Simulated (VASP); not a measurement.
# Ta13O2 in VASP: core levels with PBE

Aim: the core levels of Ta13O2 with PBE.

All numbers are computed with VASP 6.6.1; they aren't measurements. Logs are shortened: lines on timing, memory, paths and dates and some standing lists are left out, and cuts for length are marked.

## (1) The slab as given

The cell holds a slab with vacuum, 15 atoms: a = 4.695 Å, b = 4.695 Å, c = 25.501 Å, α = 90.00°, β = 90.00°, γ = 120.00°.

The cell was built by a generator and needn't be a form met in nature.

## (2) Core levels, PBE

File INCAR:

```
SYSTEM = Ta13O2
ALGO = Normal
EDIFF = 1E-6
ENCUT = 520
GGA = PE
ICORELEVEL = 1
ISIF = 2
ISMEAR = 1
LASPH = .True.
LCHARG = .False.
LREAL = .False.
LWAVE = .False.
NCORE = 4
NELM = 80
PREC = Accurate
SIGMA = 0.1
```

File KPOINTS:

```
k-points
0
Gamma
  8 8 1
  0 0 0
```

File POSCAR:

```
Ta13O2                                  
1.0
    4.6951890271      0.0000000000      0.0000000000
   -2.3475945135      4.0661529730      0.0000000000
    0.0000000000      0.0000000000     25.5008173623
  Ta              O             
    13     2
Direct
     0.0000000000000000    0.0000000000000000    0.2847775683668626
     0.6666666667000030    0.3333333332999970    0.3072795442532797
     0.3333333332999970    0.6666666667000030    0.3474729713619837
     0.0000000000000000    0.0000000000000000    0.3876716887833745
     0.6666666667000030    0.3333333332999970    0.4273824293000911
     0.3333333332999970    0.6666666667000030    0.4624431338192980
     0.0000000000000000    0.0000000000000000    0.5000000000000000
     0.6666666667000030    0.3333333332999970    0.5375568661807019
     0.3333333332999970    0.6666666667000030    0.5726175706999092
     0.0000000000000000    0.0000000000000000    0.6123283112166252
     0.6666666667000030    0.3333333332999970    0.6525270286380161
     0.3333333332999970    0.6666666667000030    0.6927204557467203
     0.0000000000000000    0.0000000000000000    0.7152224316331374
     0.3333333332999970    0.6666666667000030    0.7644611160593962
     0.6666666667000030    0.3333333332999970    0.2355388839406038
```

Potentials or basis: VASP PAW PBE potentials, release 64 (Ta_pv, O).

Command:

```
> cat potpaw_PBE.64/Ta_pv/POTCAR potpaw_PBE.64/O/POTCAR > POTCAR
> mpirun -np 8 vasp_std > vasp.out
```

OUTCAR:

```text
SYSTEM = Ta13O2
   EDIFF = 1E-6
   ENCUT = 520
   GGA = PE
   ISIF = 2
   ISMEAR = 1
   LASPH = .True.
   LREAL = .False.
   NELM = 80
   PREC = Accurate

 ion  position               nearest neighbor table
   1  0.000  0.000  0.285-   4 2.62   2 2.77   2 2.77   2 2.77   3 3.15   3 3.15   3 3.15
   2  0.667  0.333  0.307-  15 1.83   1 2.77   1 2.77   1 2.77   3 2.90   3 2.90   3 2.90   5 3.06
                             4 3.40   4 3.40   4 3.40
   3  0.333  0.667  0.347-   2 2.90   2 2.90   2 2.90   4 2.90   4 2.90   4 2.90   6 2.93   1 3.15
                             1 3.15   1 3.15   5 3.39   5 3.39   5 3.39
   4  0.000  0.000  0.388-   1 2.62   7 2.86   5 2.89   5 2.89   5 2.89   3 2.90   3 2.90   3 2.90
                             6 3.31   6 3.31   6 3.31   2 3.40   2 3.40   2 3.40
   5  0.667  0.333  0.427-   8 2.81   6 2.85   6 2.85   6 2.85   4 2.89   4 2.89   4 2.89   2 3.06
                             7 3.28   7 3.28   7 3.28   3 3.39   3 3.39   3 3.39
   6  0.333  0.667  0.462-   9 2.81   5 2.85   5 2.85   5 2.85   7 2.87   7 2.87   7 2.87   3 2.93
                             4 3.31   4 3.31   4 3.31   8 3.32   8 3.32   8 3.32
   7  0.000  0.000  0.500-   4 2.86  10 2.86   8 2.87   6 2.87   6 2.87   8 2.87   8 2.87   6 2.87
                             9 3.28   5 3.28   9 3.28   5 3.28   5 3.28   9 3.28
   8  0.667  0.333  0.538-   5 2.81   9 2.85   9 2.85   9 2.85   7 2.87   7 2.87   7 2.87  11 2.93
                            10 3.31  10 3.31  10 3.31   6 3.32   6 3.32   6 3.32
   9  0.333  0.667  0.573-   6 2.81   8 2.85   8 2.85   8 2.85  10 2.89  10 2.89  10 2.89  12 3.06
                             7 3.28   7 3.28   7 3.28  11 3.39  11 3.39  11 3.39
  10  0.000  0.000  0.612-  13 2.62   7 2.86   9 2.89   9 2.89   9 2.89  11 2.90  11 2.90  11 2.90
                             8 3.31   8 3.31   8 3.31  12 3.40  12 3.40  12 3.40
  11  0.667  0.333  0.653-  12 2.90  12 2.90  12 2.90  10 2.90  10 2.90  10 2.90   8 2.93  13 3.15
                            13 3.15  13 3.15   9 3.39   9 3.39   9 3.39
  12  0.333  0.667  0.693-  14 1.83  13 2.77  13 2.77  13 2.77  11 2.90  11 2.90  11 2.90   9 3.06
                            10 3.40  10 3.40  10 3.40
  13  0.000  0.000  0.715-  10 2.62  12 2.77  12 2.77  12 2.77  11 3.15  11 3.15  11 3.15
  14  0.333  0.667  0.764-  12 1.83
  15  0.667  0.333  0.236-   2 1.83

  LATTYP: Found a hexagonal cell.
 ALAT       =     4.6951890271
 C/A-ratio  =     5.4312653261

  Lattice vectors:

 A1 = (   4.6951890271,   0.0000000000,   0.0000000000)
 A2 = (  -2.3475945135,   4.0661529730,   0.0000000000)
 A3 = (   0.0000000000,   0.0000000000,  25.5008173623)
[... 199 lines left out ...]
       3d  -1721.7136  4s   -534.0196  4p   -394.3390  4d   -215.7319  4f    -18.3776
       5s    -66.6113
   5-  1s -67336.9081  2s -11562.6432  2p -10129.8222  3s  -2644.1766  3p  -2218.2191
       3d  -1721.9510  4s   -534.2401  4p   -394.5579  4d   -215.9487  4f    -18.5861
       5s    -66.7886
   6-  1s -67336.8479  2s -11562.5901  2p -10129.7686  3s  -2644.1278  3p  -2218.1702
       3d  -1721.9019  4s   -534.1977  4p   -394.5162  4d   -215.9080  4f    -18.5487
[... 7 lines left out ...]
   9-  1s -67336.9081  2s -11562.6432  2p -10129.8222  3s  -2644.1766  3p  -2218.2191
       3d  -1721.9510  4s   -534.2401  4p   -394.5579  4d   -215.9487  4f    -18.5861
       5s    -66.7886
  10-  1s -67336.6541  2s -11562.3967  2p -10129.5749  3s  -2643.9404  3p  -2217.9829
       3d  -1721.7136  4s   -534.0196  4p   -394.3390  4d   -215.7319  4f    -18.3776
       5s    -66.6113
  11-  1s -67337.3263  2s -11563.0747  2p -10130.2531  3s  -2644.6013  3p  -2218.6436
       3d  -1722.3775  4s   -534.6534  4p   -394.9701  4d   -216.3603  4f    -18.9904
       5s    -67.1642
  12-  1s -67336.8411  2s -11562.6159  2p -10129.7915  3s  -2644.1843  3p  -2218.2267
       3d  -1721.9552  4s   -534.3018  4p   -394.6255  4d   -216.0241  4f    -18.6907
       5s    -66.9992
  13-  1s -67337.9778  2s -11563.6664  2p -10130.8489  3s  -2645.1830  3p  -2219.2256
       3d  -1722.9573  4s   -535.2227  4p   -395.5377  4d   -216.9240  4f    -19.5481
       5s    -67.7050
  14-  1s   -505.9543
  15-  1s   -505.9543

 E-fermi :   0.3614     XC(G=0):  -7.1869

 val. band max:        0.3157234526   @ k =   0.2500   0.0000   0.0000
 cond. band min:       0.3635195659   @ k =   0.5000   0.0000   0.0000
 fundamental gap:      0.0477961133
 Fermi energy:         0.3614351194

 k-point     1 :       0.0000    0.0000    0.0000
  band No.  band energies     occupation
      1     -34.3485      2.00000
      2     -34.3425      2.00000
      3     -34.3091      2.00000
      4     -34.3091      2.00000
      5     -34.3091      2.00000
      6     -34.3091      2.00000
[... 909 lines left out ...]
     88       2.1970     -0.00000
     89       2.5625      0.00000
 [bands above 89 left out]

------------------------ aborting loop because EDIFF is reached ----------------------------------------

  FORCE on cell =-STRESS in cart. coord.  units (eV):
  Direction    XX          YY          ZZ          XY          YZ          ZX
  --------------------------------------------------------------------------------------
  -------------------------------------------------------------------------------------
  Total       -1.5738076     -1.5738076     -0.4499693     -0.0000000      0.0000000     -0.0000000
  in kB       -5.1793030     -5.1793030     -1.4808209     -0.0000000      0.0000000     -0.0000000
  external PRESSURE =      -3.9464756 kB  Pullay stress =       0.0000000 kB

 VOLUME and BASIS-vectors are now :
 -----------------------------------------------------------------------------
  energy-cutoff  :      520.00
  volume of cell :      486.85
      direct lattice vectors                 reciprocal lattice vectors
     4.695189027  0.000000000  0.000000000     0.212983970  0.122966353  0.000000000
    -2.347594513  4.066152973  0.000000000     0.000000000  0.245932705  0.000000000
     0.000000000  0.000000000 25.500817362     0.000000000  0.000000000  0.039214429

 POSITION                                       TOTAL-FORCE (eV/Angst)
 -----------------------------------------------------------------------------------
      0.00000      0.00000      7.26206         0.000000     -0.000000     -0.012878
      2.34759      1.35538      7.83588         0.000000     -0.000000      0.003990
     -0.00000      2.71077      8.86084        -0.000000     -0.000000      0.024059
      0.00000      0.00000      9.88594         0.000000      0.000000     -0.006640
      2.34759      1.35538     10.89860         0.000000      0.000000      0.023883
     -0.00000      2.71077     11.79268         0.000000      0.000000     -0.004931
      0.00000      0.00000     12.75041         0.000000      0.000000     -0.000000
      2.34759      1.35538     13.70814         0.000000     -0.000000      0.004931
     -0.00000      2.71077     14.60222        -0.000000     -0.000000     -0.023883
      0.00000      0.00000     15.61487         0.000000      0.000000      0.006640
      2.34759      1.35538     16.63997         0.000000      0.000000     -0.024059
     -0.00000      2.71077     17.66494        -0.000000      0.000000     -0.003990
      0.00000      0.00000     18.23876        -0.000000      0.000000      0.012878
     -0.00000      2.71077     19.49438        -0.000000      0.000000     -0.014652
      2.34759      1.35538      6.00643         0.000000     -0.000000      0.014652
 -----------------------------------------------------------------------------------
    total drift:                                0.000000     -0.000000      0.000000

  FREE ENERGIE OF THE ION-ELECTRON SYSTEM (eV)
  ---------------------------------------------------
  free  energy   TOTEN  =      -163.8410232783 eV

  energy  without entropy=     -163.8436352326  energy(sigma->0) =     -163.84189393
```

stdout:

```text
POSCAR found type information on POSCAR TaO
 POSCAR found :  2 types and      15 ions
 scaLAPACK will be used
 LDA part: xc-table for (Slater+PW92), standard interpolation
 POSCAR, INCAR and KPOINTS ok, starting setup
 FFT: planning ... GRIDC
 FFT: planning ... GRID_SOFT
 FFT: planning ... GRID
 WAVECAR not read
 entering main loop
```

Run time: 4.2 min. Hardware: 8 MPI ranks of AMD EPYC 7R13 (Zen 3), shared host; peak memory 0.19 GiB.

What came out:

* Free energy: -163.8410 eV
* Largest force: 0.024 eV/Å
* Band gap on the k mesh: none (metal or under the smearing width)

Forces on the atoms (eV/Å):
```
Ta   0.000  0.000 -0.013
Ta   0.000  0.000  0.004
Ta   0.000  0.000  0.024
Ta   0.000  0.000 -0.007
Ta   0.000  0.000  0.024
Ta   0.000  0.000 -0.005
Ta   0.000  0.000  0.000
Ta   0.000  0.000  0.005
Ta   0.000  0.000 -0.024
Ta   0.000  0.000  0.007
Ta   0.000  0.000 -0.024
Ta   0.000  0.000 -0.004
Ta   0.000  0.000  0.013
O    0.000  0.000 -0.015
O    0.000  0.000  0.015
```

Levels at points of the mesh, in eV from the Fermi level:
```
           k point  band 75  band 76  band 77  band 78  band 79  band 80
(0.00, 0.00, 0.00)    -0.83    -0.55    -0.55     0.34     0.34     0.53
(0.50, 0.00, 0.00)    -0.38    -0.35    -0.21    -0.07     0.00     0.39
```

Core levels (eV, on the scale of the bands):
```tsv
atom	levels
1 Ta	1s -67338.0, 2s -11563.7, 2p -10130.8, 3s -2645.2, 3p -2219.2, 3d -1723.0, 4s -535.2, 4p -395.5, 4d -216.9, 4f -19.5, 5s -67.7
2 Ta	1s -67336.8, 2s -11562.6, 2p -10129.8, 3s -2644.2, 3p -2218.2, 3d -1722.0, 4s -534.3, 4p -394.6, 4d -216.0, 4f -18.7, 5s -67.0
3 Ta	1s -67337.3, 2s -11563.1, 2p -10130.3, 3s -2644.6, 3p -2218.6, 3d -1722.4, 4s -534.7, 4p -395.0, 4d -216.4, 4f -19.0, 5s -67.2
4 Ta	1s -67336.7, 2s -11562.4, 2p -10129.6, 3s -2643.9, 3p -2218.0, 3d -1721.7, 4s -534.0, 4p -394.3, 4d -215.7, 4f -18.4, 5s -66.6
5 Ta	1s -67336.9, 2s -11562.6, 2p -10129.8, 3s -2644.2, 3p -2218.2, 3d -1722.0, 4s -534.2, 4p -394.6, 4d -215.9, 4f -18.6, 5s -66.8
6 Ta	1s -67336.8, 2s -11562.6, 2p -10129.8, 3s -2644.1, 3p -2218.2, 3d -1721.9, 4s -534.2, 4p -394.5, 4d -215.9, 4f -18.5, 5s -66.8
```

Caveat: an odd number of electrons without spin polarisation forces a metal; a magnetic or distorted state may lie lower.
